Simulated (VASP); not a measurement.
Level of theory: PBE GGA + U (Dudarev), VASP's PBE PAW potentials (set 64) (plane waves; VASP).

The input files of a VASP run:

KPOINTS:
```
Automatic mesh
0
Gamma
8 8 5
0 0 0
```

POSCAR:
```
ZrS2
1
    3.7648380000     0.0000000000     0.0000000000
   -1.8824190000     3.2604460000     0.0000000000
    0.0000000000     0.0000000000     6.1612970000
Zr S
1 2
Direct
  0.0000000000   0.0000000000   0.0000000000
  0.6666670000   0.3333330000   0.7620900000
  0.3333330000   0.6666670000   0.2379100000
```

### INCAR
```
SYSTEM=ZrS2
PREC=Accurate; ENCUT=300; LREAL=.FALSE.
LASPH=.TRUE.
EDIFF=1E-6; NELM=100; ALGO=Normal
LMAXMIX=4
ISMEAR=0; SIGMA=0.01
GGA=PE
LDAUL=2 -1
LDAUU=7.0 0
LDAUJ=0 0
LDAU=.TRUE.; LDAUTYPE=2
ISIF=2
LWAVE=.FALSE.; LCHARG=.FALSE.
```

POTCAR, in this order: Zr_sv S (PBE.64 set). Program: vasp_std.

Output

### OUTCAR
```
 ion  position               nearest neighbor table
   1  0.000  0.000  0.000-   2 2.62   3 2.62   2 2.62   3 2.62   2 2.62   3 2.62
   2  0.667  0.333  0.762-   1 2.62   1 2.62   1 2.62
   3  0.333  0.667  0.238-   1 2.62   1 2.62   1 2.62
  LATTYP: Found a hexagonal cell.
 ALAT       =     3.7648380000
 C/A-ratio  =     1.6365370834
 Subroutine PRICEL returns:
 Original cell was already a primitive cell.
 Subroutine GETGRP returns: Found 12 space group operations
The static configuration has the point symmetry D_3d.
The dynamic configuration has the point symmetry D_3d.
 Subroutine INISYM returns: Found 12 space group operations
 Subroutine IBZKPT returns following result:
 Found     40 irreducible k-points:

 Following reciprocal coordinates:
            Coordinates               Weight
  0.000000  0.000000  0.000000      1.000000
  0.125000 -0.000000  0.000000      6.000000
  0.250000 -0.000000  0.000000      6.000000
  0.375000 -0.000000  0.000000      6.000000
  0.500000 -0.000000  0.000000      3.000000
  0.125000  0.125000  0.000000      6.000000
  0.250000  0.125000  0.000000     12.000000
...
```

### OSZICAR
```
       N       E                     dE             d eps       ncg     rms          rms(c)
DAV:   1     0.124393857670E+03    0.12439E+03   -0.90884E+03  1328   0.913E+02
DAV:   2    -0.148895862614E+02   -0.13928E+03   -0.13720E+03  1696   0.250E+02
DAV:   3    -0.209617310428E+02   -0.60721E+01   -0.60659E+01  2264   0.512E+01
DAV:   4    -0.210419578002E+02   -0.80227E-01   -0.80210E-01  1808   0.566E+00
DAV:   5    -0.210449624791E+02   -0.30047E-02   -0.30046E-02  2048   0.748E-01    0.125E+01
DAV:   6    -0.178482565889E+02    0.31967E+01   -0.10478E+01  1616   0.187E+01    0.767E+00
DAV:   7    -0.177453163982E+02    0.10294E+00   -0.16643E+00  2112   0.705E+00    0.410E+00
DAV:   8    -0.177703814496E+02   -0.25065E-01   -0.22506E-01  1632   0.303E+00    0.110E+00
DAV:   9    -0.177740723472E+02   -0.36909E-02   -0.11802E-01  1560   0.194E+00    0.521E-01
DAV:  10    -0.177733054996E+02    0.76685E-03   -0.84956E-03  1736   0.649E-01    0.270E-01
DAV:  11    -0.177738632870E+02   -0.55779E-03   -0.67791E-04  1896   0.202E-01    0.115E-01
DAV:  12    -0.177740310028E+02   -0.16772E-03   -0.22137E-04  2008   0.955E-02    0.273E-02
DAV:  13    -0.177740361755E+02   -0.51728E-05   -0.89666E-05  1680   0.575E-02    0.209E-02
DAV:  14    -0.177740381805E+02   -0.20050E-05   -0.19919E-05  1728   0.267E-02    0.561E-03
DAV:  15    -0.177740379868E+02    0.19372E-06   -0.13277E-06  1432   0.685E-03
   1 F= -.17774038E+02 E0= -.17774038E+02  d E =-.253525E-37
```

OUTCAR:
```
------------------------ aborting loop because EDIFF is reached ----------------------------------------
  FORCE on cell =-STRESS in cart. coord.  units (eV):
  Direction    XX          YY          ZZ          XY          YZ          ZX
  --------------------------------------------------------------------------------------
  Total        0.4276181      0.4276183      0.2778264      0.0000000      0.0000000      0.0000000
  in kB        9.0588123      9.0588159      5.8855724      0.0000000      0.0000000      0.0000000
  external PRESSURE =       8.0010669 kB  Pullay stress =       0.0000000 kB
  volume of cell :       75.63
      direct lattice vectors                 reciprocal lattice vectors
     3.764838000  0.000000000  0.000000000     0.265615679  0.153353253  0.000000000
    -1.882419000  3.260446000  0.000000000     0.000000000  0.306706506  0.000000000
     0.000000000  0.000000000  6.161297000     0.000000000  0.000000000  0.162303489
 POSITION                                       TOTAL-FORCE (eV/Angst)
 -----------------------------------------------------------------------------------
      0.00000      0.00000      0.00000         0.000000      0.000000      0.000000
      1.88242      1.08681      4.69546        -0.000000      0.000000     -0.020891
     -0.00000      2.17363      1.46583         0.000000     -0.000000      0.020891
 -----------------------------------------------------------------------------------
    total drift:                               -0.000000      0.000000      0.000000
  FREE ENERGIE OF THE ION-ELECTRON SYSTEM (eV)
  ---------------------------------------------------
  free  energy   TOTEN  =       -17.7740379868 eV

  energy  without entropy=      -17.7740379868  energy(sigma->0) =      -17.77403799
```
(Selected blocks of OUTCAR.)

At this cut-off the stress carries a Pulay error, which pulls relaxed volumes low.

The structure comes from a computed database's ZrS2 entry; how it stands against other phases isn't given here. The cell was not relaxed at this level. The run is one of a series of settings (LDAU = .TRUE., LDAUJ = 0 0, LDAUL = 2 -1, LDAUTYPE = 2, LDAUU = 7.0 0 against the base run), some of them coarse on purpose.
